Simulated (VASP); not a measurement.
All values below come from SCAN meta-GGA, VASP's PBE PAW potentials (set 64) (plane waves; VASP).

Input for VASP

**INCAR**
```
# general
SYSTEM  = PbI2
PREC    = Accurate
ENCUT   = 520
LREAL   = .False.
LASPH   = .True.

# electronic loop
EDIFF   = 1E-7
NELM    = 100
ALGO    = Normal
LMAXMIX = 4
LMIXTAU = .True.

# smearing
ISMEAR  = -5

# functional
METAGGA = SCAN

# ions
ISIF    = 2

# output
LWAVE   = .False.
LCHARG  = .False.
LORBIT  = 11
NEDOS   = 601

# other
LEFG    = .True.
```

### POSCAR
```
PbI2
1
    2.3023235275    -3.9877414886     0.0000000000
    2.3023235275     3.9877414886     0.0000000000
   -0.0000000000    -0.0000000000     7.1384278469
Pb I
1 2
Direct
  0.0000000000   1.0000000000   0.0000000000
  0.3333330000   0.6666670000   0.2613697387
  0.6666670000   0.3333330000   0.7386302613
```

KPOINTS_OPT:
```
k-points along high-symmetry lines
6
Line-mode
Reciprocal
  0.000000   0.000000   0.000000 ! GAMMA
  0.500000  -0.000000   0.000000 ! M

  0.500000  -0.000000   0.000000 ! M
  0.333333   0.333333   0.000000 ! K

  0.333333   0.333333   0.000000 ! K
  0.000000   0.000000   0.000000 ! GAMMA

  0.000000   0.000000   0.000000 ! GAMMA
  0.000000   0.000000   0.500000 ! A

  0.000000   0.000000   0.500000 ! A
  0.500000  -0.000000   0.500000 ! L

  0.500000  -0.000000   0.500000 ! L
  0.333333   0.333333   0.500000 ! H

  0.333333   0.333333   0.500000 ! H
  0.000000   0.000000   0.500000 ! A

  0.500000  -0.000000   0.500000 ! L
  0.500000  -0.000000   0.000000 ! M

  0.333333   0.333333   0.500000 ! H
  0.333333   0.333333   0.000000 ! K
```

**KPOINTS**
```
Regular mesh
0
gamma
 6 6 4
```

POTCAR, in this order: Pb_d I (PBE.64 set). Program: vasp_std.

Output

OSZICAR:
```
       N       E                     dE             d eps       ncg     rms          rms(c)
DAV:   1     0.941630017046E+02    0.94163E+02   -0.12002E+04   864   0.138E+03
DAV:   2    -0.133317769654E+03   -0.22748E+03   -0.22254E+03   972   0.336E+02
DAV:   3    -0.156155783016E+03   -0.22838E+02   -0.22582E+02  1160   0.111E+02
DAV:   4    -0.156939349707E+03   -0.78357E+00   -0.78263E+00  1056   0.235E+01
DAV:   5    -0.156958254404E+03   -0.18905E-01   -0.18904E-01  1176   0.371E+00    0.268E+00
DAV:   6    -0.153887143550E+03    0.30711E+01   -0.26189E+00  1056   0.279E+01    0.246E+00
DAV:   7    -0.151371735259E+03    0.25154E+01   -0.44377E-01   864   0.853E+00    0.152E+00
DAV:   8    -0.150987353649E+03    0.38438E+00   -0.30712E-01   874   0.632E+00    0.284E-01
DAV:   9    -0.150920199121E+03    0.67155E-01   -0.50621E-01   864   0.748E+00    0.363E-01
DAV:  10    -0.150988928844E+03   -0.68730E-01   -0.47856E-02   868   0.245E+00    0.236E-01
DAV:  11    -0.151083029985E+03   -0.94101E-01   -0.41083E-02   864   0.206E+00    0.112E-01
DAV:  12    -0.151100290090E+03   -0.17260E-01   -0.30040E-02   900   0.189E+00    0.913E-02
DAV:  13    -0.151096463873E+03    0.38262E-02   -0.48774E-03  1034   0.801E-01    0.126E-01
DAV:  14    -0.151091261199E+03    0.52027E-02   -0.32602E-02   864   0.194E+00    0.198E-01
DAV:  15    -0.151100642261E+03   -0.93811E-02   -0.85550E-03   864   0.104E+00    0.498E-02
DAV:  16    -0.151099570787E+03    0.10715E-02   -0.16067E-03   912   0.441E-01    0.275E-02
DAV:  17    -0.151099993763E+03   -0.42298E-03   -0.32619E-04   866   0.181E-01    0.216E-02
DAV:  18    -0.151100672451E+03   -0.67869E-03   -0.61059E-04   864   0.300E-01    0.145E-02
DAV:  19    -0.151100736628E+03   -0.64177E-04   -0.92825E-05   864   0.118E-01    0.145E-02
DAV:  20    -0.151100732984E+03    0.36437E-05   -0.44391E-06   900   0.215E-02    0.117E-02
DAV:  21    -0.151100719541E+03    0.13443E-04   -0.66310E-06   866   0.335E-02    0.783E-03
DAV:  22    -0.151100737450E+03   -0.17909E-04   -0.20288E-05   864   0.498E-02    0.381E-03
DAV:  23    -0.151100737108E+03    0.34238E-06   -0.17472E-06   940   0.166E-02    0.330E-03
DAV:  24    -0.151100737098E+03    0.93646E-08   -0.51699E-08   670   0.166E-03
   1 F= -.15110074E+03 E0= -.15110074E+03  d E =0.000000E+00
       N       E                     dE             ncg
       N       E                     dE             ncg
       N       E                     dE             ncg
```

### OUTCAR
```
------------------------ aborting loop because EDIFF is reached ----------------------------------------
  FORCE on cell =-STRESS in cart. coord.  units (eV):
  Direction    XX          YY          ZZ          XY          YZ          ZX
  --------------------------------------------------------------------------------------
  Total       -0.0247286     -0.0247286      0.0623538      0.0000000      0.0000000      0.0000000
  in kB       -0.3022624     -0.3022625      0.7621621      0.0000000      0.0000000      0.0000000
  external PRESSURE =       0.0525457 kB  Pullay stress =       0.0000000 kB
  volume of cell :      131.08
      direct lattice vectors                 reciprocal lattice vectors
     2.302323528 -3.987741489  0.000000000     0.217171911 -0.125384256  0.000000000
     2.302323528  3.987741489  0.000000000     0.217171911  0.125384256  0.000000000
     0.000000000  0.000000000  7.138427847     0.000000000  0.000000000  0.140086868
 POSITION                                       TOTAL-FORCE (eV/Angst)
 -----------------------------------------------------------------------------------
      0.00000      0.00000      0.00000        -0.000000     -0.000000     -0.000000
      2.30232      1.32925      1.86577        -0.000000     -0.000000     -0.020083
      2.30232     -1.32925      5.27266         0.000000      0.000000      0.020083
 -----------------------------------------------------------------------------------
    total drift:                                0.000000     -0.000000      0.000000
  FREE ENERGIE OF THE ION-ELECTRON SYSTEM (eV)
  ---------------------------------------------------
  free  energy   TOTEN  =      -151.1007370981 eV

  energy  without entropy=     -151.1007370981  energy(sigma->0) =     -151.10073710

 total charge

# of ion       s       p       d       tot
------------------------------------------
    1        1.543   0.467   9.829  11.839
    2        1.514   2.785   0.010   4.308
    3        1.514   2.785   0.010   4.308
--------------------------------------------------
tot          4.571   6.036   9.849  20.456
```
(Selected blocks of OUTCAR.)

File OUTCAR:
```
 val. band max:        1.8755407634   @ k =   0.0000   0.0000   0.5000

 cond. band min:       4.4171470877   @ k =   0.0000   0.0000   0.5000


 Fermi energy:         1.9061425267

 k-point     1 :       0.0000    0.0000    0.0000
  band No.  band energies     occupation
      1     -14.5867      2.00000
      2     -14.5865      2.00000
      3     -14.5478      2.00000
      4     -14.5422      2.00000
      5     -14.5420      2.00000
      6     -10.5676      2.00000
      7      -9.8592      2.00000
      8      -5.1920      2.00000
      9       0.8377      2.00000
     10       0.9160      2.00000
     11       0.9160      2.00000
     12       1.0489      2.00000
     13       1.0489      2.00000
     14       1.2087      2.00000
     15       4.6354      0.00000
     16       5.4039      0.00000
     17       5.4041      0.00000
     18       8.7316      0.00000

 k-point     2 :       0.1667    0.0000    0.0000
  band No.  band energies     occupation
      1     -14.5971      2.00000
      2     -14.5847      2.00000
      3     -14.5457      2.00000
      4     -14.5425      2.00000
      5     -14.5399      2.00000
      6     -10.4454      2.00000
      7      -9.8043      2.00000
      8      -5.2869      2.00000
      9      -0.1978      2.00000
     10       0.4170      2.00000
     11       0.5125      2.00000
     12       1.2057      2.00000
     13       1.2806      2.00000
     14       1.6765      2.00000
     15       4.9704      0.00000
     16       5.3915      0.00000
     17       5.5768      0.00000
     18       8.8374      0.00000

 k-point     3 :       0.3333    0.0000    0.0000
  band No.  band energies     occupation
      1     -14.6185      2.00000
      2     -14.5819      2.00000
      3     -14.5474      2.00000
      4     -14.5370      2.00000
      5     -14.5342      2.00000
      6     -10.1469      2.00000
      7      -9.7187      2.00000
      8      -5.5582      2.00000
      9      -0.7969      2.00000
...
```

Unless said otherwise, spin-orbit coupling is left out, though it shifts the bands of the heavy elements here.

The compound is PbI2 in the 1T layered structure. It was relaxed first.
